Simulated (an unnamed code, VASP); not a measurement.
# AlN in two plane-wave programs

Aim: how closely do two programs agree when they are given the same cell, functional and k mesh? The cell is generated by rule, not measured, and may not be a known phase. The cell is taken from a series of runs on this material, whose earlier steps may have relaxed, scaled, displaced or heated it; both programs get it as it stands. Other levels of theory on this material are compared in a session of their own.

Method: plane waves, with VASP 6.6.1 beside it; LDA, in the unnamed code.

The structure was built from a prototype and need not be the compound's stable phase.

### 1. The starting structure

It takes space group Pm-3m (No. 221, cubic). The conventional cell has a = 2.570 Å, b = 2.570 Å, c = 2.570 Å, α = 90.00°, β = 90.00°, γ = 90.00°. Nearest to Al lie 8 N at 2.23 Å. Nearest to N lie 8 Al at 2.23 Å. Farther neighbours and most contacts between anions are not listed.

### 2. The unnamed code: zone-centre phonons, LDA

The unnamed code runs on its PAW soft_1 files.

Second derivatives magnify differences that forces hide, and they need a tight electronic threshold.

input.yaml

```yaml
crystal:
  lattice:
    - [2.569778269, 0.0, 0.0]
    - [0.0, 2.569778269, 0.0]
    - [0.0, 0.0, 2.569778269]
  atoms:
    - { symbol: Al, position: [0.0, 0.0, 0.0] }
    - { symbol: "N", position: [0.5, 0.5, 0.5] }
kpoints:
  mp_grid: { grid: [16, 16, 16] }
hamiltonian:
  xc: lda
  pseudopotentials: { kind: paw, paw: { folder: soft_1 }, xc_functional: pbe }
scf:
  occupations: { method: methfessel_paxton, width: 0.2 }
output:
  eigenvalues: true
phonons:
  method: dfpt
```

On the command line:

```console
dft run input.yaml --threads 4 --pin off --max-ram 10240MiB --backend cpu --events-out ev --progress --plain --runs-dir out
```

Numbers of over 12 decimals in the logs are rounded to 6 here.

Output:

```text
Engine: dft, aarch64-unknown-linux-gnu
Pseudopotentials: kind: paw
Pseudopotential: Al, paw, valence charge 3, recommended cutoff 420 eV (normal), soft_1/Al.paw
Pseudopotential: N, paw, valence charge 5, recommended cutoff 420 eV (normal), soft_1/N.paw
Functional definition: SPW92
  exchange = slater_x
  correlation = pw_c
Crystal: 2 atoms, lattice volume = 16.970 Å³
Basis set: ecut = 420 eV, 341 PW (Γ), exchange–correlation on 36×36×36 points (8 copies of the dense FFT grid, shifted against one another)
Bands: 8, of which v1, the nominal top of the filled ones, is band 4 counted from 1 (3 counted from 0)
Symmetry: 48 space group operations
k-points: 405 of 4096 (irreducible under 8 space group operations, time reversal used)
Non-local potential: Al, projectors of the file, l = 0: 2, l = 1: 2, l = 2: 1
Non-local potential: N, projectors of the file, l = 0: 2, l = 1: 2, l = 2: 1
PAW form: soft (Blöchl's): semilocal exchange-correlation on the pseudo side does not see the compensation charge
PAW frozen core: Al, regenerated for the run's functional, and the local potential with it (the file was generated under x = pbe(κ = 0.804, μ = 0.219515), c = pbe(β = 0.066725))
PAW frozen core: N, regenerated for the run's functional, and the local potential with it (the file was generated under x = pbe(κ = 0.804, μ = 0.219515), c = pbe(β = 0.066725))
PAW one-centre angular grid: Al, 110 points (default); XC on 64 Gauss nodes
PAW one-centre angular grid: N, 110 points (default); XC on 64 Gauss nodes
Initial density: superposition of atomic densities (chi_scale 0.1, normalization cell, long waves kept (reshape's long-wave potential 0.00 eV rms))
Initial wavefunctions: pseudopotential atomic-orbital guess
Functional: x = slater, c = lda
SCF iter   1: F=—  HF=-887.349381 eV  |F-HF|=—  |Δ(HF+E_count)|=         —  Δρ=1.17e-1  dr2=3.03e0  ethr=3.10e-3  ⟨swp⟩=4.9  Hψ=21692  notcnv=0
preconditioner: auto → none  [metal: Δε(μ)=0.074 eV  Ē_g=15.685 eV  σ=0.200 eV  W_gap=0.30  n_scr=0 (ndim 8)  ℏωp=25.5 eV  f_vac=0.000  D(μ)=0.05/eV (n_scr^D=0)]
SCF iter   2: F=—  HF=-886.531183 eV  |F-HF|=—  |Δ(HF+E_count)|=   8.18e-1  S|Δr|=    0.00e0  Δρ=3.43e-2  dr2=2.67e-1  ethr=3.10e-3  ⟨swp⟩=2.6  Hψ=9238  notcnv=0
SCF iter   3: F=—  HF=-886.444710 eV  |F-HF|=—  |Δ(HF+E_count)|=   8.65e-2  S|Δr|=    0.00e0  Δρ=5.68e-3  dr2=2.20e-3  ethr=3.10e-3  ⟨swp⟩=2.6  Hψ=5473  notcnv=0
SCF iter   4: F=—  HF=-886.443983 eV  |F-HF|=—  |Δ(HF+E_count)|=   7.27e-4  S|Δr|=    0.00e0  Δρ=7.31e-4  dr2=1.03e-4  ethr=2.74e-5  ⟨swp⟩=2.3  Hψ=5494  notcnv=0
SCF iter   5: F=—  HF=-886.443962 eV  |F-HF|=—  |Δ(HF+E_count)|=   2.13e-5  S|Δr|=    0.00e0  Δρ=1.63e-4  dr2=5.96e-6  ethr=1.29e-6  ⟨swp⟩=2.2  Hψ=4403  notcnv=0
SCF iter   6: F=—  HF=-886.443961 eV  |F-HF|=—  |Δ(HF+E_count)|=   1.17e-6  S|Δr|=    0.00e0  Δρ=3.84e-6  dr2=1.45e-9  ethr=7.45e-8  ⟨swp⟩=1.7  Hψ=3961  notcnv=0
SCF iter   7: F=—  HF=-886.443960 eV  |F-HF|=—  |Δ(HF+E_count)|=   1.77e-7  S|Δr|=    0.00e0  Δρ=1.31e-6  dr2=3.45e-10  ethr=1.81e-11  ⟨swp⟩=2.4  Hψ=4771  notcnv=0
SCF iter   8: F=-886.443960 eV  HF=-886.443960 eV  |F-HF|=3.75e-12  |Δ(HF+E_count)|=  8.29e-11  S|Δr|=    0.00e0  Δρ=1.87e-7  dr2=4.72e-12  ethr=1.00e-12  ⟨swp⟩=3.8  Hψ=12670  notcnv=0
the search or the solves at the SCF's close seem to have found levels that the self-consistency loop had missed (the run counts 3). By its estimate they hold under 1e-12 electrons; where the run keeps them, the occupations were computed again with them
SCF 1 converged in 8 iterations: F = -886.443960 eV  dr2 = 4.72e-12
  greatest PAW one-centre occupation: 0.801 electrons in one spin orbital (limit 2), on the N atom at site 1 (counted from 0), in its partial waves of l = 0
DFPT response loops at Γ: preconditioner auto → Kerker (q_TF=auto, 2.407 Å⁻¹) (partly filled bands, converged f_vac=0.000); β = 1.00, the filter's whole step (`scf.mixing.beta` (0.50) is not read by the response loops under this deck's `scf.mixing.preconditioner`; to damp them name `kerker` or `kerker_dos`, under which they read `scf.mixing.beta`, and type it under 1.00, their step now; both keys bind the ground state too); Broyden in place of MSR1
SCF converged after 8 iterations
Stability not checked: this state was not tested for a lower state beside it, because cold or Methfessel-Paxton smearing, or corrected tetrahedra, fill the levels in a way that the test cannot read (fill_not_monotonic; see scf.lower_state_search)
Free energy (F): -886.443960 eV
Harris-Foulkes:  -886.443960 eV  (|F-HF|=3.75e-12)
Internal energy: -886.443838 eV  (E = F + TS)
E sigma→0 (E₀):  -886.443930 eV
Entropy (-TS):   -0.000122 eV (-0.061 meV/atom)
Fermi energy:    12.290005 eV
--- Per-component energies (eV) ---
  E_band       = 41.111889
  E_kinetic    = 156.298935
  E_local      = -149.390444  (includes V_loc(G=0)·N_el)
  E_nonlocal   = 46.089765
  E_hartree    = 59.897294
  E_xc         = -98.468374
  E_vxc        = -107.404762  (∫ρ·V_xc dr)
  E_paw        = -563.325882  (= ΣΔE_a)
  E_vpaw       = -24.277022  (= ΣTr[D̂ρ^β])
  E_aug_tail   = 0.000858  (compensation charges beyond the density's cutoff)
  E_ewald      = -337.681752
  E_core_change = 0.135761  (= ΣΔE_core)
  E_smearing   = -0.000122  (= −TS)
  E_closure    = 0.000000  (closes the sum)
  Σ components = -886.443960   (vs F -886.443960, Δ=0.00e0)
--- Band table (eV; the first three rows and the last of 405) ---
  k-point 0: bands = ["-6.2508", "10.7122", "10.7122", "10.7122", "13.7332", "18.4979", "18.4979", "28.4071"]
  k-point 1: bands = ["-6.1822", "10.0652", "10.7472", "10.7472", "14.0731", "18.5794", "18.8300", "28.2654"]
  k-point 2: bands = ["-5.9785", "8.7061", "10.8488", "10.8488", "14.6358", "18.8226", "19.6366", "27.8481"]
  k-point 404: bands = ["0.7509", "7.1409", "7.1409", "7.1409", "13.7655", "13.7655", "13.7655", "20.2302"]
--- Phonons (Γ-DFPT): 2 representative perturbations + reference, on 405 of 4096 k-points (Σ response iterations 6) ---
  k mesh reduced under 8 symmetry operations, with k and −k counted as one. Each operation leaves every solved perturbation unchanged. A smaller set is not used because it would not reduce the number of displacements times k-points to solve
  ASR residual: 1.533e-4 → 0.000e0 eV/Å²; symmetrization residual: 1.109e-6 eV/Å²
  ASR residual per site (eV/Å²): 7.52e-6 1.53e-4
  Γ frequencies (cm⁻¹): -269.76 -269.76 -269.76 0.00 0.00 0.00
  non-analytic LO–TO correction: not included (Born effective charges unavailable; polar crystals: no LO–TO splitting at Γ)
```

Wall time 4.2 s (4 threads of Arm Neoverse V1, shared host); peak memory 0.42 GiB.

The column dr2 measures how far the density is from self-consistency, as an energy; F and HF (Harris–Foulkes) agree once it is small.

### 3. VASP: zone-centre phonons, LDA

The same cell, functional (in two slightly different forms), mesh and smearing now go to VASP, with its own data sets.

Lines of VASP's logs that name or quote its potential files are left out.

INCAR

```
SYSTEM = AlN
PREC = Accurate
ENCUT = 600
EDIFF = 1E-08
NELM = 120
ISMEAR = 1
SIGMA = 0.2
LREAL = .FALSE.
ALGO = Normal
GGA = CA
NBANDS = 10
LORBIT = 11
LWAVE = .FALSE.
LCHARG = .FALSE.
ISIF = 2
IBRION = 8
LASPH = .TRUE.
GGA_COMPAT = .FALSE.
KPAR = 2
```

POSCAR

```
AlN
1.0
    2.5697782690      0.0000000000      0.0000000000
    0.0000000000      2.5697782690      0.0000000000
    0.0000000000      0.0000000000      2.5697782690
Al N
1 1
Direct
    0.0000000000      0.0000000000      0.0000000000
    0.5000000000      0.5000000000      0.5000000000
```

KPOINTS

```
Automatic mesh
0
Gamma
16 16 16
0 0 0
```

The projector-augmented-wave data sets are Al and N (LDA family, release 64).

On the command line:

```console
mpirun -np 2 vasp_std
```

Output:

```text
[banner, memory and clock lines left out]
running    2 mpi-ranks, on    1 nodes
 distrk:  each k-point on    1 cores,    2 groups
 distr:  one band on    1 cores,    1 groups

 POSCAR found type information on POSCAR AlN
 POSCAR found :  2 types and       2 ions
 LDA part: xc-table for (Slater(with rela. corr.)+CA(PZ))
 , standard interpolation
 POSCAR, INCAR and KPOINTS ok, starting setup
 FFT: planning ... GRIDC
 FFT: planning ... GRID_SOFT
 FFT: planning ... GRID
 WAVECAR not read
 entering main loop
       N       E                     dE             d eps       ncg     rms          rms(c)
DAV:   1     0.127923962287E+02    0.12792E+02   -0.44214E+03  3332   0.777E+02
DAV:   2    -0.141299325950E+02   -0.26922E+02   -0.24824E+02  4082   0.132E+02
DAV:   3    -0.148826364809E+02   -0.75270E+00   -0.75136E+00  4106   0.211E+01
DAV:   4    -0.148845669175E+02   -0.19304E-02   -0.19303E-02  4146   0.120E+00
DAV:   5    -0.148845732451E+02   -0.63276E-05   -0.63283E-05  4018   0.581E-02    0.737E+00
DAV:   6    -0.130879885097E+02    0.17966E+01   -0.10150E+01  3450   0.163E+01    0.248E+00
DAV:   7    -0.130467807525E+02    0.41208E-01   -0.15319E-01  3590   0.325E+00    0.151E+00
DAV:   8    -0.130213179064E+02    0.25463E-01   -0.47484E-02  3538   0.172E+00    0.424E-01
DAV:   9    -0.130206150493E+02    0.70286E-03   -0.93845E-04  3630   0.229E-01    0.153E-01
DAV:  10    -0.130205844556E+02    0.30594E-04   -0.38812E-05  4366   0.559E-02    0.352E-02
DAV:  11    -0.130205801166E+02    0.43390E-05   -0.13030E-05  3714   0.235E-02    0.751E-03
DAV:  12    -0.130205799812E+02    0.13539E-06   -0.12614E-06  3720   0.696E-03    0.152E-03
DAV:  13    -0.130205799104E+02    0.70752E-07   -0.27598E-07  3690   0.258E-03    0.271E-04
DAV:  14    -0.130205799117E+02   -0.12970E-08   -0.46065E-09  2016   0.661E-04
   1 F= -.13020580E+02 E0= -.13020542E+02  d E =-.113851E-03
 Linear response reoptimize wavefunctions to high precision
DAV:   1    -0.130205799117E+02    0.21544E-10   -0.24471E-10  2446   0.157E-04
 Linear response DOF=           2
 Linear response progress:
  Degree of freedom:   1/  2
       N       E                     dE             d eps       ncg     rms          rms(c)
RMM:   1    -0.508317738099E-02   -0.50832E-02    0.78814E-03 17171   0.686E-01
RMM:   2    -0.502887801982E-02    0.54299E-04   -0.11608E-04 12588   0.885E-02    0.486E-02
RMM:   3    -0.501205207212E-02    0.16826E-04   -0.29964E-05 13103   0.344E-02    0.265E-02
RMM:   4    -0.504505104437E-02   -0.32999E-04   -0.19822E-05 13079   0.272E-02    0.661E-03
RMM:   5    -0.504905824626E-02   -0.40072E-05   -0.30378E-07 13350   0.432E-03    0.763E-04
RMM:   6    -0.504872091069E-02    0.33734E-06   -0.15408E-09 13526   0.397E-04    0.308E-04
RMM:   7    -0.504833071767E-02    0.39019E-06   -0.96601E-10 13776   0.217E-04    0.284E-05
RMM:   8    -0.504833059986E-02    0.11781E-09   -0.41338E-12 14198   0.275E-05    0.116E-05
 first order change of Fermi-energy   0.59617E-03
 force on displaced ion       1 direction 1 :   2.350  -0.000  -0.000
 Linear response progress:
  Degree of freedom:   2/  2
       N       E                     dE             d eps       ncg     rms          rms(c)
RMM:   1    -0.222026555167E+00   -0.22203E+00    0.16243E-01 15153   0.309E+00
RMM:   2    -0.224217601144E+00   -0.21910E-02   -0.16405E-03 12643   0.331E-01    0.146E-01
RMM:   3    -0.225003377321E+00   -0.78578E-03   -0.37828E-04 12037   0.137E-01    0.745E-02
RMM:   4    -0.226369038686E+00   -0.13657E-02   -0.31638E-04 12424   0.116E-01    0.200E-02
RMM:   5    -0.226379418858E+00   -0.10380E-04   -0.85988E-06 13615   0.211E-02    0.182E-03
RMM:   6    -0.226393777423E+00   -0.14359E-04   -0.53486E-08 13742   0.182E-03    0.933E-04
RMM:   7    -0.226399326043E+00   -0.55486E-05   -0.42133E-09 14043   0.537E-04    0.513E-05
RMM:   8    -0.226399036962E+00    0.28908E-06   -0.61965E-10 14350   0.644E-05    0.269E-05
RMM:   9    -0.226398860372E+00    0.17659E-06   -0.29082E-10 14615   0.248E-05    0.751E-06
RMM:  10    -0.226398865053E+00   -0.46810E-08   -0.79055E-10 13831   0.206E-05    0.391E-07
 first order change of Fermi-energy  -0.48508E-03
 force on displaced ion       2 direction 1 :   2.349  -0.000   0.000
 Linear response finished
```

Parts of OUTCAR (step 3):

```text
ion  position               nearest neighbor table
   1  0.000  0.000  0.000-   2 2.23   2 2.23   2 2.23   2 2.23   2 2.23   2 2.23   2 2.23   2 2.23

  LATTYP: Found a simple cubic cell.
 ALAT       =     2.5697782690

 Subroutine GETGRP returns: Found 48 space group operations
 (whereof 48 operations were pure point group operations)

The static configuration has the point symmetry O_h .

 Found    165 irreducible k-points:

   k-points           NKPTS =    165   k-points in BZ     NKDIM =    165   number of bands    NBANDS=     10

   dimension x,y,z NGX =    24 NGY =   24 NGZ =   24
   dimension x,y,z NGXF=    48 NGYF=   48 NGZF=   48

   ENCUT  =  600.0 eV  44.10 Ry    6.64 a.u.   5.13  5.13  5.13*2*pi/ulx,y,z

   NELECT =       8.0000    total number of electrons

 k-points in reciprocal lattice and weights: Automatic mesh
   0.00000000  0.00000000  0.00000000       0.000
   0.06250000  0.00000000  0.00000000       0.001
   0.12500000  0.00000000  0.00000000       0.001
   0.18750000  0.00000000  0.00000000       0.001
   0.25000000  0.00000000  0.00000000       0.001
   0.31250000  0.00000000  0.00000000       0.001
   0.37500000  0.00000000  0.00000000       0.001
   0.43750000  0.00000000  0.00000000       0.001
   0.50000000  0.00000000  0.00000000       0.001
[...]
0.50000000  0.50000000  0.43750000       0.001
   0.50000000  0.50000000  0.50000000       0.000

 average (electrostatic) potential at core
       1 -68.3787       2 -56.8742

  Total        0.0360998      0.0360998      0.0360998     -0.0000000      0.0000000     -0.0000000
  in kB        3.4082248      3.4082248      3.4082248     -0.0000000      0.0000000     -0.0000000
  external PRESSURE =       3.4082248 kB  Pullay stress =       0.0000000 kB

  energy-cutoff  :      600.00
  volume of cell :       16.97
      direct lattice vectors                 reciprocal lattice vectors
     2.569778269  0.000000000  0.000000000     0.389138632  0.000000000  0.000000000
     0.000000000  2.569778269  0.000000000     0.000000000  0.389138632  0.000000000
     0.000000000  0.000000000  2.569778269     0.000000000  0.000000000  0.389138632

 POSITION                                       TOTAL-FORCE (eV/Angst)
 -----------------------------------------------------------------------------------
      0.00000      0.00000      0.00000         0.000000      0.000000      0.000000
      1.28489      1.28489      1.28489         0.000000      0.000000      0.000000
 -----------------------------------------------------------------------------------
    total drift:                                0.000000     -0.000000     -0.000000

 Eigenvectors and eigenvalues of the dynamical matrix
 ----------------------------------------------------

   1 f  =    0.001185 THz     0.007444 2PiTHz    0.039521 cm-1     0.004900 meV
             X         Y         Z           dx          dy          dz
      0.000000  0.000000  0.000000     0.811307    0.000000    0.000000
      1.284889  1.284889  1.284889     0.584620   -0.000000    0.000000

   2 f  =    0.001185 THz     0.007444 2PiTHz    0.039521 cm-1     0.004900 meV
             X         Y         Z           dx          dy          dz
      0.000000  0.000000  0.000000     0.000000   -0.811307    0.000000
      1.284889  1.284889  1.284889     0.000000   -0.584620    0.000000

   3 f  =    0.001185 THz     0.007444 2PiTHz    0.039521 cm-1     0.004900 meV
             X         Y         Z           dx          dy          dz
      0.000000  0.000000  0.000000    -0.000000   -0.000000   -0.811307
      1.284889  1.284889  1.284889     0.000000    0.000000   -0.584620

   4 f/i=    7.892130 THz    49.587718 2PiTHz  263.253136 cm-1    32.639214 meV
             X         Y         Z           dx          dy          dz
      0.000000  0.000000  0.000000     0.000000   -0.584620    0.000000
      1.284889  1.284889  1.284889     0.000000    0.811307    0.000000

   5 f/i=    7.892130 THz    49.587718 2PiTHz  263.253136 cm-1    32.639214 meV
             X         Y         Z           dx          dy          dz
      0.000000  0.000000  0.000000    -0.000000   -0.000000   -0.584620
      1.284889  1.284889  1.284889     0.000000    0.000000    0.811307

   6 f/i=    7.892130 THz    49.587718 2PiTHz  263.253136 cm-1    32.639214 meV
             X         Y         Z           dx          dy          dz
      0.000000  0.000000  0.000000     0.584620   -0.000000   -0.000000
      1.284889  1.284889  1.284889    -0.811307    0.000000    0.000000

 ELASTIC MODULI CONTR FROM IONIC RELAXATION (kBar)
 Direction    XX          YY          ZZ          XY          YZ          ZX
 --------------------------------------------------------------------------------
 XX           0.0000      0.0000      0.0000      0.0000      0.0000      0.0000
 YY           0.0000      0.0000      0.0000      0.0000      0.0000      0.0000
 ZZ           0.0000      0.0000      0.0000      0.0000      0.0000      0.0000
 XY           0.0000      0.0000      0.0000      0.0000      0.0000      0.0000
 YZ           0.0000      0.0000      0.0000      0.0000      0.0000      0.0000
 ZX           0.0000      0.0000      0.0000      0.0000      0.0000      0.0000
 --------------------------------------------------------------------------------
```

### 4. Comparison

Known differences besides the potentials themselves: the two LDA forms differ slightly; the cutoff is 420 eV in the unnamed code and 600 eV in VASP; VASP's log shows a relativistic correction to its local exchange, the unnamed code's none. Total energies have different zeros and are not compared.

The two programs side by side:

```csv
quantity,unnamed code,VASP,difference
"optical mode 1 to 3 (imaginary, printed as negative) (cm⁻¹)",-269.8,-263.3,-6.5
```

Modes are paired by rising frequency, not by their patterns, so a pair may set unlike modes beside each other; they are those without the splitting of longitudinal modes.

### 5. Results

```json
{
 "r.m.s. difference of the optical zone-centre modes, each program's sorted by frequency (zone-centre phonons, LDA)": "6.5 cm⁻¹"
}
```

**Reading.** The r.m.s. difference of the optical zone-centre modes, each program's sorted by frequency is 6.5 cm⁻¹ (zone-centre phonons, LDA). 6 further pairs of this series are not shown here. How closely two codes agree says nothing of how well the functional describes the real material.

[Lines on the potential files, build, host, timing and source positions are cut from VASP's logs without a mark.]

[Logs are printed without paths, hosts, clocks, repeated set-up lines and the standing remarks that a program may print on its own settings, such as how far it seeks lower states.]

[Hosts, paths, dates, database ids (printed as entryN), source tags and the programs' standing remarks are cut or masked in the printed files.]

[VASP runs that did not converge can be left out without a line of their own.]
